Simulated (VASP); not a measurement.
Method: r2SCAN meta-GGA, VASP's PBE PAW potentials (set 64) (plane waves; VASP).

A VASP calculation is set up with these files.

File POSCAR:
```
CuZn
1.0
  2.9180713884   0.0000000000   0.0000000000
  0.0000000000   2.9180713884   0.0000000000
  0.0000000000   0.0000000000   2.9180713884
Zn Cu
1 1
Cartesian
  1.4590356942   1.4590356942   1.4590356942
  0.0000000000   0.0000000000   0.0000000000
```

**KPOINTS**
```
Automatic mesh
0
Gamma
12 12 12
0 0 0
```

**INCAR**
```
# general
SYSTEM  = CuZn
PREC    = Accurate
ENCUT   = 480
LREAL   = .FALSE.   # projection in real space or not
LASPH   = .TRUE.

# electronic loop
EDIFF   = 1E-7   # SCF stop (eV)
NELM    = 100   # most electronic steps
ALGO    = Normal
LMAXMIX = 4   # l cut-off of mixed one-centre charges
LMIXTAU = .TRUE.

# smearing
ISMEAR  = 1   # Methfessel-Paxton
SIGMA   = 0.1   # width (eV)

# functional
METAGGA = R2SCAN

# ions
IBRION  = 2
NSW     = 40   # most ionic steps
ISIF    = 3   # ions, shape and volume
EDIFFG  = -0.01
PSTRESS = 20   # kbar

# output
LWAVE   = .FALSE.
LCHARG  = .FALSE.
```

POTCAR, in this order: Zn Cu (PBE.64 set). Program: vasp_std.

**Question.** What does the run give for the energy per atom (σ→0), volume per atom, band gap (on the k-mesh)?

**Answer.** 
```json
{
  "energy per atom (σ→0)": "-9.966 eV/atom",
  "band gap (on the k-mesh)": "none (metal, semimetal or under 0.01 eV)",
  "volume_per_atom": "12.31 Å³/atom"
}
```

**OSZICAR**
```
...
DAV:   3    -0.199319061280E+02    0.20443E-02   -0.14735E-02  2638   0.392E+00    0.190E-01
DAV:   4    -0.199315262901E+02    0.37984E-03   -0.73340E-04  3403   0.803E-01    0.737E-02
DAV:   5    -0.199314379137E+02    0.88376E-04   -0.10992E-04  4003   0.211E-01    0.841E-03
DAV:   6    -0.199314444142E+02   -0.65004E-05   -0.12727E-05  3581   0.639E-02    0.379E-03
DAV:   7    -0.199314441158E+02    0.29838E-06   -0.92854E-07  3679   0.290E-02    0.963E-04
DAV:   8    -0.199314444595E+02   -0.34371E-06   -0.29322E-07  2520   0.804E-03    0.472E-04
DAV:   9    -0.199314444597E+02   -0.22510E-09   -0.32837E-08  1309   0.426E-03
   3 F= -.19624209E+02 E0= -.19624147E+02  d E =-.964339E-03
```

The compound is CuZn in the CsCl type structure. This run relaxes it under an external pressure of 2 GPa. F and E0 in the last line of OSZICAR include the pressure–volume term (they are enthalpies), while the energy per atom in the answer leaves it out. Symmetry was kept, so distortions that lower it aren't found. The electron count is odd and the run is not spin-polarised, which forces a metal.
